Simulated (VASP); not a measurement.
Computed with PBE GGA, VASP's PBE PAW potentials (set 64) (plane waves; VASP).

VASP input:

File POSCAR:
```
Lu
1.0
  1.7566728257  -3.0426466741   0.0000000000
  1.7566728257   3.0426466741   0.0000000000
  0.0000000000   0.0000000000   5.4844236884
Lu
2
direct
  0.3333330000   0.6666670000   0.2500000000
  0.6666670000   0.3333330000   0.7454416359
```

### KPOINTS
```
K-points
0
G
  12 12 6
```

INCAR:
```
SYSTEM = Lu
PREC = Accurate
ENCUT = 480
EDIFF = 1E-7
NELM = 100
ALGO = Normal
LREAL = .FALSE.
LASPH = .TRUE.
ISMEAR = 1
SIGMA = 0.1
GGA = PE
LMAXMIX = 6
LWAVE = .FALSE.
LCHARG = .FALSE.
ISIF = 2
```

POTCAR, in this order: Lu_3 (PBE.64 set). Program: vasp_std.

The run wrote:

### OUTCAR
```
 ion  position               nearest neighbor table
   1  0.333  0.667  0.250-   2 3.39   2 3.39   2 3.39   2 3.43   2 3.43   2 3.43
   2  0.667  0.333  0.745-   1 3.39   1 3.39   1 3.39   1 3.43   1 3.43   1 3.43
  LATTYP: Found a hexagonal cell.
 ALAT       =     3.5133457274
 C/A-ratio  =     1.5610259035
 Subroutine PRICEL returns:
 Original cell was already a primitive cell.
 Subroutine GETGRP returns: Found 12 space group operations
The static configuration has the point symmetry C_3v.
 The point group associated with its full space group is D_3d.
The dynamic configuration has the point symmetry C_3v.
 Subroutine INISYM returns: Found 12 space group operations
 Subroutine IBZKPT returns following result:
 Found    100 irreducible k-points:

 Following reciprocal coordinates:
            Coordinates               Weight
  0.000000  0.000000  0.000000      1.000000
  0.083333 -0.000000  0.000000      6.000000
  0.166667 -0.000000  0.000000      6.000000
  0.250000 -0.000000  0.000000      6.000000
  0.333333 -0.000000  0.000000      6.000000
  0.416667 -0.000000  0.000000      6.000000
  0.500000 -0.000000  0.000000      3.000000
  0.083333  0.083333  0.000000      6.000000
  0.166667  0.083333  0.000000     12.000000
  0.250000  0.083333  0.000000     12.000000
  0.333333  0.083333  0.000000     12.000000
  0.416667  0.083333  0.000000     12.000000
  0.166667  0.166667  0.000000      6.000000
  0.250000  0.166667  0.000000     12.000000
  0.333333  0.166667  0.000000     12.000000
  0.416667  0.166667  0.000000      6.000000
  0.250000  0.250000  0.000000      6.000000
  0.333333  0.250000  0.000000     12.000000
  0.333333  0.333333  0.000000      2.000000
  0.000000  0.000000  0.166667      2.000000
  0.083333 -0.000000  0.166667      6.000000
 -0.000000  0.083333  0.166667      6.000000
  0.166667 -0.000000  0.166667      6.000000
 -0.000000  0.166667  0.166667      6.000000
  0.250000 -0.000000  0.166667      6.000000
 -0.000000  0.250000  0.166667      6.000000
  0.333333 -0.000000  0.166667      6.000000
 -0.000000  0.333333  0.166667      6.000000
  0.416667 -0.000000  0.166667      6.000000
 -0.000000  0.416667  0.166667      6.000000
  0.500000 -0.000000  0.166667      6.000000
  0.083333  0.083333  0.166667     12.000000
  0.166667  0.083333  0.166667     12.000000
 -0.083333  0.250000  0.166667     12.000000
  0.250000  0.083333  0.166667     12.000000
 -0.083333  0.333333  0.166667     12.000000
  0.333333  0.083333  0.166667     12.000000
 -0.083333  0.416667  0.166667     12.000000
  0.416667  0.083333  0.166667     12.000000
 -0.083333  0.500000  0.166667     12.000000
   k-points           NKPTS =    100   k-points in BZ     NKDIM =    100   number of bands    NBANDS=     13
   number of dos      NEDOS =    301   number of ions     NIONS =      2
   total plane-waves  NPLWV =  31360
   dimension x,y,z NGX =    28 NGY =   28 NGZ =   40
   dimension x,y,z NGXF=    56 NGYF=   56 NGZF=   80
   ions per type =               2
   PREC   = accura    normal or accurate (medium, high low for compatibility)
   ISTART =      0    job   : 0-new  1-cont  2-samecut
   ICHARG =      2    charge: 1-file 2-atom 10-const
   ISPIN  =      1    spin polarized calculation?
   LNONCOLLINEAR =      F non collinear calculations
   LSORBIT =      F    spin-orbit coupling
   INIWAV =      1    electr: 0-lowe 1-rand  2-diag
   ENCUT  =  480.0 eV  35.28 Ry    5.94 a.u.   6.28  6.28  9.80*2*pi/ulx,y,z
   NELM   =    100;   NELMIN=  2; NELMDL= -5     # of ELM steps
   EDIFF  = 0.1E-06   stopping-criterion for ELM
   LREAL  =      F    real-space projection
...
```

OSZICAR:
```
       N       E                     dE             d eps       ncg     rms          rms(c)
DAV:   1     0.413083698873E+02    0.41308E+02   -0.85297E+03  4733   0.143E+03
DAV:   2    -0.664460175613E+01   -0.47953E+02   -0.46858E+02  4417   0.682E+02
DAV:   3    -0.880680993080E+01   -0.21622E+01   -0.20642E+01  4604   0.611E+01
DAV:   4    -0.890774147989E+01   -0.10093E+00   -0.98352E-01  4774   0.102E+01
DAV:   5    -0.891175372599E+01   -0.40122E-02   -0.40328E-02  4371   0.185E+00    0.252E+01
DAV:   6    -0.889947520299E+01    0.12279E-01   -0.38168E-02  4474   0.473E+00    0.150E+01
DAV:   7    -0.890678036965E+01   -0.73052E-02   -0.65004E-02  4230   0.562E+00    0.388E-01
DAV:   8    -0.890673560538E+01    0.44764E-04   -0.39525E-03  4288   0.943E-01    0.160E-01
DAV:   9    -0.890667043149E+01    0.65174E-04   -0.55103E-04  4360   0.376E-01    0.326E-02
DAV:  10    -0.890666687605E+01    0.35554E-05   -0.37187E-05  4411   0.968E-02    0.139E-02
DAV:  11    -0.890666705193E+01   -0.17588E-06   -0.17688E-06  4615   0.257E-02    0.301E-03
DAV:  12    -0.890666712750E+01   -0.75565E-07   -0.44646E-08  2651   0.348E-03
   1 F= -.89066671E+01 E0= -.89069588E+01  d E =0.874872E-03
```

File OUTCAR:
```
------------------------ aborting loop because EDIFF is reached ----------------------------------------
  FORCE on cell =-STRESS in cart. coord.  units (eV):
  Direction    XX          YY          ZZ          XY          YZ          ZX
  --------------------------------------------------------------------------------------
  Total        0.0478360      0.0478361     -0.0191016     -0.0000000     -0.0000000      0.0000000
  in kB        1.3072615      1.3072616     -0.5220090     -0.0000000     -0.0000000      0.0000000
  external PRESSURE =       0.6975047 kB  Pullay stress =       0.0000000 kB
  volume of cell :       58.63
      direct lattice vectors                 reciprocal lattice vectors
     1.756672826 -3.042646674  0.000000000     0.284628983 -0.164330615  0.000000000
     1.756672826  3.042646674  0.000000000     0.284628983  0.164330615  0.000000000
     0.000000000  0.000000000  5.484423688     0.000000000  0.000000000  0.182334564
 POSITION                                       TOTAL-FORCE (eV/Angst)
 -----------------------------------------------------------------------------------
      1.75667      1.01422      1.37111         0.000000      0.000000     -0.113917
      1.75667     -1.01422      4.08832        -0.000000      0.000000      0.113917
 -----------------------------------------------------------------------------------
    total drift:                               -0.000000      0.000058      0.000000
  FREE ENERGIE OF THE ION-ELECTRON SYSTEM (eV)
  ---------------------------------------------------
  free  energy   TOTEN  =        -8.9066671275 eV

  energy  without entropy=       -8.9075420000  energy(sigma->0) =       -8.90695875
```
(Selected blocks of OUTCAR.)

The compound is Lu in the hcp structure. This cell was strained or had an atom moved on purpose.
